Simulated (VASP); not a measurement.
Given:

```
CdS
1.0
    0.00000     2.96052     2.96052
    2.96052     0.00000     2.96052
    2.96052     2.96052     0.00000
Cd S
1 1
Direct
  0.00000   0.00000   0.00000
  0.25000   0.25000   0.25000
```

These are PBE GGA, VASP's PBE PAW potentials (set 64) (plane waves; VASP) values and carry that method's errors. Numerical set-up: 480 eV cut-off, 8×8×8 Γ-centred mesh, Gaussian smearing of 0.050 eV, potentials Cd S.

Each row applies one change to this cell, which was relaxed at other settings and keeps the small stress of the first row; at a fixed cut-off the stress holds a Pulay part, so it need not integrate to ΔE exactly. Stress is in GPa, positive when the cell is compressed; gaps are those on the k-mesh, and 0.00 means metallic.

| change | ΔE (meV/atom) | σxx | σyy | σzz | largest shear component, with its sign (GPa) | gap (eV) |
|---|---|---|---|---|---|---|
| none | 0.0 | 0.42 | 0.42 | 0.42 | 0.00 | 1.05 |
| shear strain γ_yz = -1.5 % | 0.9 | 0.43 | 0.43 | 0.43 | 0.70 | 1.03 |
| shear strain γ_yz = +0.5 % | 0.1 | 0.42 | 0.42 | 0.42 | -0.23 | 1.04 |
| biaxial strain of -4.0 % in the yz plane | (withheld) | (withheld) | (withheld) | (withheld) | (withheld) | (withheld) |
| uniaxial strain of -1.5 % along z | (withheld) | (withheld) | (withheld) | (withheld) | (withheld) | (withheld) |
| shear strain γ_xz = -3.0 % with the ions relaxed | 1.9 | 0.41 | 0.40 | 0.41 | 0.76 | 0.99 |
| shear strain γ_xy = +1.0 % with the ions relaxed | 0.2 | 0.41 | 0.41 | 0.41 | -0.25 | 1.03 |

Task: What belongs in the gaps?

Result: 
- biaxial strain of -4.0 % in the yz plane, ΔE (meV/atom): 39.3
- biaxial strain of -4.0 % in the yz plane, σxx: 5.40
- biaxial strain of -4.0 % in the yz plane, σyy: 6.02
- biaxial strain of -4.0 % in the yz plane, σzz: 6.02
- biaxial strain of -4.0 % in the yz plane, largest shear component, with its sign (GPa): 0.00
- biaxial strain of -4.0 % in the yz plane, gap (eV): 1.18
- uniaxial strain of -1.5 % along z, ΔE (meV/atom): 2.4
- uniaxial strain of -1.5 % along z, σxx: 1.19
- uniaxial strain of -1.5 % along z, σyy: 1.19
- uniaxial strain of -1.5 % along z, σzz: 1.45
- uniaxial strain of -1.5 % along z, largest shear component, with its sign (GPa): 0.00
- uniaxial strain of -1.5 % along z, gap (eV): 1.05

Failed runs are left out, and for metals the shear rows, which the mesh's noise covers.

The compound is CdS in the zinc blende structure, a metastable form; wurtzite is the usual one.
